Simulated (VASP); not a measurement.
Input:

```yaml
crystal:
  lattice:
    - [0.00000, 3.27444, 3.27444]
    - [3.27444, 0.00000, 3.27444]
    - [3.27444, 3.27444, 0.00000]
  atoms:
    - { symbol: Na, position: [0.25000, 0.25000, 0.25000] }
    - { symbol: Na, position: [0.75000, 0.75000, 0.75000] }
    - { symbol: S, position: [0.00000, 0.00000, 0.00000] }
```

The numbers are results of PBE GGA, VASP's PBE PAW potentials (set 64) (plane waves; VASP), not measurements. Settings: 480 eV cut-off, 6×6×6 Γ-centred mesh, Gaussian smearing of 0.050 eV, potentials Na_pv S.

Each row applies one change to this cell, which was relaxed at other settings and keeps the small stress of the first row; at a fixed cut-off the stress holds a Pulay part, so it need not integrate to ΔE exactly. Stress is in GPa, positive when the cell is compressed; gaps are those on the k-mesh, and 0.00 means metallic.

| change | ΔE (meV/atom) | σxx | σyy | σzz | largest shear component, with its sign (GPa) | largest force (eV/Å) | gap (eV) |
|---|---|---|---|---|---|---|---|
| none | 0.0 | 0.22 | 0.22 | 0.22 | 0.00 | 0.000 | 2.47 |
| atom 3 (S) moved by -0.050 Å along z | 1.2 | 0.26 | 0.26 | 0.23 | 0.00 | 0.141 | 2.47 |
| biaxial strain of +3.0 % in the xz plane | 6.2 | -1.68 | -0.59 | -1.68 | 0.00 | 0.000 | 2.25 |
| isotropic strain of +1.0 % | 0.6 | -0.60 | -0.60 | -0.60 | 0.00 | 0.000 | 2.38 |
| shear strain γ_xz = -1.5 % | 0.3 | 0.23 | 0.23 | 0.23 | 0.31 | 0.020 | 2.46 |
| biaxial strain of +1.5 % in the yz plane | 1.0 | -0.23 | -0.79 | -0.79 | 0.00 | 0.000 | 2.36 |
| shear strain γ_yz = -1.0 % | 0.1 | 0.22 | 0.22 | 0.22 | 0.21 | 0.013 | 2.46 |
| atom 3 (S) moved by 0.150 Å along y | 10.6 | 0.54 | 0.30 | 0.54 | 0.00 | 0.422 | 2.46 |
| shear strain γ_xy = +3.0 % | 1.4 | 0.25 | 0.25 | 0.25 | -0.62 | 0.040 | 2.44 |

Failed runs are left out, and for metals the shear rows, which the mesh's noise covers.

The compound is Na2S in the antifluorite structure.
